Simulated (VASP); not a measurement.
OSZICAR of a VASP run on Mg₃₂HO₃₂:

**OSZICAR**
```
       N       E                     dE             d eps       ncg     rms          rms(c)
DAV:   1     0.232729216989E+04    0.23273E+04   -0.12350E+05   668   0.125E+03
DAV:   2    -0.145721285447E+03   -0.24730E+04   -0.23710E+04   952   0.327E+02
DAV:   3    -0.412872299570E+03   -0.26715E+03   -0.26544E+03   765   0.114E+02
DAV:   4    -0.417973993718E+03   -0.51017E+01   -0.50923E+01   752   0.172E+01
DAV:   5    -0.418025925021E+03   -0.51931E-01   -0.51920E-01   728   0.176E+00    0.409E+01
RMM:   6    -0.365205820638E+03    0.52820E+02   -0.23347E+02   652   0.314E+01    0.121E+01
RMM:   7    -0.365961129895E+03   -0.75531E+00   -0.14589E+01   654   0.707E+00    0.808E+00
RMM:   8    -0.365636146330E+03    0.32498E+00   -0.14649E+00   652   0.391E+00    0.160E+00
RMM:   9    -0.365666546646E+03   -0.30400E-01   -0.20856E-01   652   0.114E+00    0.784E-01
RMM:  10    -0.365665955214E+03    0.59143E-03   -0.66177E-02   653   0.507E-01    0.318E-01
RMM:  11    -0.365669429516E+03   -0.34743E-02   -0.13328E-02   653   0.223E-01    0.187E-01
RMM:  12    -0.365670676939E+03   -0.12474E-02   -0.19509E-03   653   0.988E-02    0.111E-01
RMM:  13    -0.365671284638E+03   -0.60770E-03   -0.76924E-04   652   0.871E-02    0.417E-02
RMM:  14    -0.365671260486E+03    0.24152E-04   -0.15425E-04   567   0.227E-02    0.142E-02
RMM:  15    -0.365671265452E+03   -0.49657E-05   -0.91546E-05   542   0.175E-02
   1 F= -.36567127E+03 E0= -.36567127E+03  d E =-.365671E+03  mag=     1.0000
       N       E                     dE             d eps       ncg     rms          rms(c)
DAV:   1    -0.366047136483E+03   -0.37588E+00   -0.33960E+02   676   0.457E+01    0.330E+00
RMM:   2    -0.366804369743E+03   -0.75723E+00   -0.82249E+00   652   0.607E+00    0.142E+00
RMM:   3    -0.366804143285E+03    0.22646E-03   -0.53236E-01   652   0.164E+00    0.825E-01
RMM:   4    -0.366789608983E+03    0.14534E-01   -0.12577E-01   652   0.728E-01    0.351E-01
RMM:   5    -0.366789743674E+03   -0.13469E-03   -0.15170E-02   652   0.268E-01    0.195E-01
RMM:   6    -0.366789906767E+03   -0.16309E-03   -0.61504E-03   653   0.144E-01    0.859E-02
RMM:   7    -0.366790004254E+03   -0.97486E-04   -0.10354E-03   630   0.543E-02    0.501E-02
RMM:   8    -0.366790016817E+03   -0.12563E-04   -0.18711E-04   599   0.246E-02    0.217E-02
RMM:   9    -0.366790026968E+03   -0.10151E-04   -0.51251E-05   460   0.129E-02    0.983E-03
RMM:  10    -0.366790026272E+03    0.69589E-06   -0.15075E-05   410   0.649E-03
   2 F= -.36679003E+03 E0= -.36679003E+03  d E =-.111876E+01  mag=     1.0000
       N       E                     dE             d eps       ncg     rms          rms(c)
DAV:   1    -0.366546968118E+03    0.24306E+00   -0.31182E+02   704   0.426E+01    0.246E+00
RMM:   2    -0.367217223665E+03   -0.67026E+00   -0.75268E+00   652   0.599E+00    0.129E+00
RMM:   3    -0.367214270087E+03    0.29536E-02   -0.45566E-01   652   0.162E+00    0.919E-01
RMM:   4    -0.367190141536E+03    0.24129E-01   -0.18251E-01   652   0.917E-01    0.345E-01
RMM:   5    -0.367188974109E+03    0.11674E-02   -0.13848E-02   652   0.269E-01    0.192E-01
RMM:   6    -0.367189014721E+03   -0.40612E-04   -0.16341E-02   654   0.247E-01    0.189E-01
RMM:   7    -0.367188441259E+03    0.57346E-03   -0.16481E-03   653   0.871E-02    0.885E-02
RMM:   8    -0.367188536545E+03   -0.95286E-04   -0.30228E-03   652   0.109E-01    0.786E-02
RMM:   9    -0.367188399016E+03    0.13753E-03   -0.29508E-04   616   0.366E-02    0.348E-02
RMM:  10    -0.367188382007E+03    0.17009E-04   -0.19733E-04   600   0.278E-02    0.416E-03
RMM:  11    -0.367188382586E+03   -0.57957E-06   -0.11080E-05   411   0.665E-03
   3 F= -.36718838E+03 E0= -.36718838E+03  d E =-.151712E+01  mag=     1.0000
       N       E                     dE             d eps       ncg     rms          rms(c)
DAV:   1    -0.367188506897E+03   -0.12489E-03   -0.27592E+00   736   0.421E+00    0.212E-01
RMM:   2    -0.367192200551E+03   -0.36937E-02   -0.47478E-02   652   0.486E-01    0.101E-01
RMM:   3    -0.367191954433E+03    0.24612E-03   -0.27903E-03   652   0.131E-01    0.639E-02
RMM:   4    -0.367191773259E+03    0.18117E-03   -0.10081E-03   643   0.641E-02    0.157E-02
RMM:   5    -0.367191780216E+03   -0.69567E-05   -0.94691E-05   554   0.203E-02
   4 F= -.36719178E+03 E0= -.36719178E+03  d E =-.152051E+01  mag=     1.0000
       N       E                     dE             d eps       ncg     rms          rms(c)
DAV:   1    -0.367281913962E+03   -0.90141E-01   -0.34428E+01   696   0.167E+01    0.802E-01
RMM:   2    -0.367339613396E+03   -0.57699E-01   -0.67198E-01   652   0.220E+00    0.390E-01
RMM:   3    -0.367337740825E+03    0.18726E-02   -0.35248E-02   653   0.544E-01    0.288E-01
RMM:   4    -0.367334903277E+03    0.28375E-02   -0.17204E-02   653   0.306E-01    0.104E-01
RMM:   5    -0.367334789439E+03    0.11384E-03   -0.11828E-03   654   0.836E-02    0.619E-02
RMM:   6    -0.367334815418E+03   -0.25979E-04   -0.16083E-03   652   0.806E-02    0.557E-02
RMM:   7    -0.367334762639E+03    0.52779E-04   -0.13825E-04   625   0.269E-02    0.321E-02
RMM:   8    -0.367334782641E+03   -0.20002E-04   -0.55909E-04   652   0.488E-02    0.376E-02
RMM:   9    -0.367334751313E+03    0.31328E-04   -0.64329E-05   575   0.181E-02    0.157E-02
RMM:  10    -0.367334748277E+03    0.30360E-05   -0.41891E-05   510   0.134E-02
   5 F= -.36733475E+03 E0= -.36733475E+03  d E =-.142968E+00  mag=     1.0000
       N       E                     dE             d eps       ncg     rms          rms(c)
DAV:   1    -0.367337880009E+03   -0.31287E-02   -0.23849E+00   776   0.439E+00    0.206E-01
RMM:   2    -0.367341777102E+03   -0.38971E-02   -0.45417E-02   652   0.570E-01    0.102E-01
RMM:   3    -0.367341624741E+03    0.15236E-03   -0.23360E-03   653   0.141E-01    0.741E-02
RMM:   4    -0.367341425868E+03    0.19887E-03   -0.11519E-03   653   0.784E-02    0.258E-02
RMM:   5    -0.367341418685E+03    0.71832E-05   -0.81020E-05   596   0.219E-02
   6 F= -.36734142E+03 E0= -.36734142E+03  d E =-.149638E+00  mag=     1.0000
       N       E                     dE             d eps       ncg     rms          rms(c)
DAV:   1    -0.367354114663E+03   -0.12689E-01   -0.55300E+00   658   0.667E+00    0.331E-01
RMM:   2    -0.367362660898E+03   -0.85462E-02   -0.11556E-01   652   0.897E-01    0.186E-01
RMM:   3    -0.367361851832E+03    0.80907E-03   -0.59235E-03   653   0.217E-01    0.134E-01
RMM:   4    -0.367361148406E+03    0.70343E-03   -0.33838E-03   652   0.128E-01    0.374E-02
RMM:   5    -0.367361126537E+03    0.21869E-04   -0.27651E-04   649   0.379E-02    0.177E-02
RMM:   6    -0.367361128783E+03   -0.22466E-05   -0.11454E-04   574   0.192E-02    0.131E-02
RMM:   7    -0.367361127691E+03    0.10919E-05   -0.15474E-05   414   0.831E-03
   7 F= -.36736113E+03 E0= -.36736113E+03  d E =-.197090E-01  mag=     1.0000
       N       E                     dE             d eps       ncg     rms          rms(c)
DAV:   1    -0.367361373493E+03   -0.24471E-03   -0.73038E-02   752   0.763E-01    0.361E-02
RMM:   2    -0.367361488883E+03   -0.11539E-03   -0.14969E-03   652   0.102E-01    0.220E-02
RMM:   3    -0.367361478170E+03    0.10713E-04   -0.75819E-05   597   0.247E-02    0.156E-02
RMM:   4    -0.367361468761E+03    0.94095E-05   -0.43539E-05   528   0.147E-02
   8 F= -.36736147E+03 E0= -.36736147E+03  d E =-.200501E-01  mag=     1.0000
       N       E                     dE             d eps       ncg     rms          rms(c)
DAV:   1    -0.367364484056E+03   -0.30059E-02   -0.64747E-01   664   0.231E+00    0.117E-01
RMM:   2    -0.367365630308E+03   -0.11463E-02   -0.13457E-02   652   0.314E-01    0.574E-02
RMM:   3    -0.367365593704E+03    0.36605E-04   -0.71738E-04   653   0.766E-02    0.419E-02
RMM:   4    -0.367365539114E+03    0.54589E-04   -0.30889E-04   653   0.423E-02    0.129E-02
RMM:   5    -0.367365536936E+03    0.21784E-05   -0.24357E-05   427   0.121E-02
   9 F= -.36736554E+03 E0= -.36736554E+03  d E =-.406818E-02  mag=     1.0000
```

**Question.** Which electronic solver shows in the log?

**Answer.** It is blocked Davidson (ALGO = Normal, or the opening steps of other solvers) and then RMM-DIIS (ALGO = Fast or VeryFast). The INCAR had ALGO = Fast.

**Question.** How was spin treated?

**Answer.** Collinear spin (ISPIN = 2): the summary line carries one mag value, 1.00 μB in the cell.

**Question.** Can the final energy be trusted as converged?

**Answer.** The calculation finished and met its thresholds. It stopped with EDIFF = 1E-5, NELM = 100, NSW = 60 and EDIFFG = -0.03 after 9 ionic steps (PBE GGA, plane waves, VASP's PBE PAW potentials (set 64)).  The cell is charged, with a uniform compensating background. The supercell is sampled at Γ alone, which is coarse: total energies, pressure and levels can be off, energies of defects by several tenths of an eV.

The cell is a supercell with a defect, built from MgO (rock salt): H_i, charge -2. The total moment is imposed (NUPDOWN = 1, one unpaired electron). That electron is not bound to the hydrogen: its moment is spread over all atoms of the cell, as for an electron in the conduction band. The energy is therefore not that of a localised -2 state of the defect.
